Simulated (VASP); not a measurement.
The run uses AM05 GGA, VASP's PBE PAW potentials (set 64) (plane waves; VASP).

VASP input:

File POSCAR:
```
Be2C
1
    0.0000000000     2.1583065402     2.1583065402
    2.1583065402     0.0000000000     2.1583065402
    2.1583065402     2.1583065402     0.0000000000
Be C
2 1
Direct
  0.2500000000   0.2500000000   0.2500000000
  0.7500000000   0.7500000000   0.7500000000
  1.0000000000   1.0000000000   1.0000000000
```

**INCAR**
```
! general
SYSTEM=Be2C
PREC  =Accurate
ENCUT =520
LREAL =.FALSE.
LASPH =.TRUE.

! electronic loop
EDIFF =1E-7
NELM  =100
ALGO  =Normal

! smearing
ISMEAR=0
SIGMA =0.05

! functional
GGA   =AM

! ions
ISIF  =2

! output
LWAVE =.FALSE.
LCHARG=.FALSE.
```

File KPOINTS:
```
Automatic
0
G
  9 9 9
0 0 0
```

POTCAR, in this order: Be C (PBE.64 set). Program: vasp_std.

What will the output report for the number of irreducible k-points (NKPTS), largest plane-wave count, number of space-group operations, FFT grid (NGX, NGY, NGZ)?

number of irreducible k-points (NKPTS): 35
largest plane-wave count: 556
number of space-group operations: 48
FFT grid (NGX, NGY, NGZ): 24 × 24 × 24

The compound is Be2C in the antifluorite structure. It was relaxed first.
